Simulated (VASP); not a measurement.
Input:

```xyz
6
Lattice="-2.7686 2.8689 4.8791 2.7686 -2.8689 4.8791 2.7686 2.8689 -4.8791" Properties=species:S:1:pos:R:3 pbc="T T T"
Si     4.1529     0.0000     0.0000
Si     1.3843     0.0000     0.0000
S      2.7686     1.7060     3.7372
S      2.7686     1.1629    -1.1419
S      0.0000     1.7060     6.0210
S      0.0000     1.1629     1.1419
```

Level of theory: PBEsol GGA, VASP's PBE PAW potentials (set 64) (plane waves; VASP 6.6.1). Run with 400 eV cut-off, 6×6×6 Γ-centred mesh, Gaussian smearing of 0.010 eV, potentials Si S.

Tensors are in the Cartesian frame of the cell as typed. Without a dispersion term in the relaxation, distances and binding between the weakly bound layers, chains or molecules are unreliable, and so is what depends on them.

Q: Give the electronic dielectric tensor ε∞ (DFPT, local fields included).

A: 
```
4.96  0.00  0.00
0.00  3.31  0.00
0.00  0.00  3.53
```

Q: Give the Born effective charges.

A: 
```tsv
atom	Z*xx	Z*yy	Z*zz	mean
Si1	4.26	1.31	1.40	2.32
Si2	4.26	1.31	1.40	2.32
S3	-2.13	-0.66	-0.70	-1.16
S4	-2.13	-0.66	-0.70	-1.16
S5	-2.13	-0.66	-0.70	-1.16
S6	-2.13	-0.66	-0.70	-1.16
```

Q: And the static tensor with the ions free?

A: 
```
7.75  0.00  0.00
0.00  3.53  0.00
0.00  0.00  3.77
```

Q: Which frequencies do the optical Γ-point modes have (no LO-TO splitting)?

A: 51, 121, 170, 174, 175, 179, 338, 356, 419, 423, 427, 460, 571, 573, 613 cm⁻¹.

The compound is SiS2 in the sg72 structure. It was relaxed first.
